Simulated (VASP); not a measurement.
VASP runs on MnAs (space group P6_3/mmc) share one base input (PBE GGA, plane waves, VASP's PBE PAW potentials (set 64)) and change the settings named in each case.

**KPOINTS**
```
kpoints
0
gamma
  4 4 1
```

### POSCAR
```
MnAs
1.0
  3.4822720000   0.0000000000   0.0000000000
 -1.7411360000   3.0157360000   0.0000000000
  0.0000000000   0.0000000000  11.7478850000
Mn As
4 4
Cartesian
 -0.0000017411   2.0104916719   1.4684856250
  1.7411377411   1.0052443281   7.3424281250
  1.7411377411   1.0052443281  10.2793993750
 -0.0000017411   2.0104916719   4.4054568750
  0.0000000000   0.0000000000   0.0000000000
  0.0000000000   0.0000000000   5.8739425000
 -0.0000017411   2.0104916719   8.8109137500
  1.7411377411   1.0052443281   2.9369712500
```

**INCAR**
```
SYSTEM = MnAs
PREC = Accurate; ENCUT = 300; LREAL = F
LASPH = T
EDIFF = 1E-6; NELM = 100; ALGO = Normal
LMAXMIX = 4
ISMEAR = 0; SIGMA = 0.136
GGA = PE
MAGMOM = 4*4.0 4*0.0
ISPIN = 2
ISIF = 2
LWAVE = F; LCHARG = F; LORBIT = 11
```

POTCAR, in this order: Mn_pv As (PBE.64 set). Program: vasp_std.

```csv
change,E(σ→0) (eV/atom),pressure (GPa),largest force (eV/Å),−TS (eV)
base run,-6.9369,5.17,0.040,-0.0718
GGA = PS,-7.4922,-0.96,0.127,-0.0712
"GGA_COMPAT = .FALSE., ISPIN removed, LNONCOLLINEAR = .TRUE., LSORBIT = .TRUE., MAGMOM = 0.0 0.0 4.0 0.0 0.0 4.0 0.0 0.0 4.0 0.0 0.0 4.0 0.0 0.0 0.0 0.0 0.0 0.0 0.0 0.0 0.0 0.0 0.0 0.0, program vasp_ncl",-6.9499,5.18,0.038,-0.0724
KPOINTS 1×1×1 Γ-centred mesh,-4.7416,10.66,0.305,-0.0174
```
 Energies of different potentials or functionals have different zeros.  At 300 eV the pressure can carry a Pulay error.

Left out are runs that ran out of time, are held back, or changed the cell or the kind of run, fixed moments of cells without a moment, rows past the twelfth, gaps on odd meshes, pressures of charged cells and columns that move by less than the noise.

The structure was generated: MnAs was put into an ordered model structure, which need not be its known phase. The cell was not relaxed at this level, its lattice was scaled by up to 2.5 %.
